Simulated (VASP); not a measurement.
Computed with RPA correlation on PBE orbitals, VASP's PBE PAW potentials (set 64) (plane waves; VASP).

The input files of a VASP run:

**POSCAR**
```
BN
1
    0.0000000000     1.7579540000     1.7579540000
    1.7579540000     0.0000000000     1.7579540000
    1.7579540000     1.7579540000     0.0000000000
B N
1 1
Direct
  0.0000000000   0.0000000000   0.0000000000
  0.2500000000   0.2500000000   0.2500000000
```

INCAR:
```
! general
SYSTEM  = BN
PREC    = Normal
ENCUT   = 500   ! plane-wave cut-off (eV)
LREAL   = F   ! projection in real space or not
LASPH   = T   ! aspherical one-centre terms
NBANDS  = 290

! electronic loop
ALGO    = ACFDT

! smearing
ISMEAR  = 0   ! Gaussian
SIGMA   = 0.01

! functional
GGA     = PE   ! PBE

! output
LWAVE   = F
LCHARG  = F

! other
NOMEGA  = 12
ENCUTGW = 300
```

File KPOINTS:
```
Automatic mesh
0
Gamma
4 4 4
0 0 0
```

POTCAR, in this order: B_GW N_GW_new (PBE.64 set). Program: vasp_std. Read from the step before: WAVECAR, WAVEDER.

Problem. What will the output report for the number of irreducible k-points (NKPTS), number of space-group operations, FFT grid (NGX, NGY, NGZ)?

Solution. 
```yaml
number of irreducible k-points (NKPTS): 8
number_of_space_group_operations: 24
FFT grid (NGX, NGY, NGZ): 14 × 14 × 14
```

The compound is BN in the zinc blende structure. This cell is one point of a volume scan, at 0.92 of the reference volume. The k-mesh is coarse (spacing up to 0.77 per Å, 2π included), so the RPA correlation energy may not be converged in it.
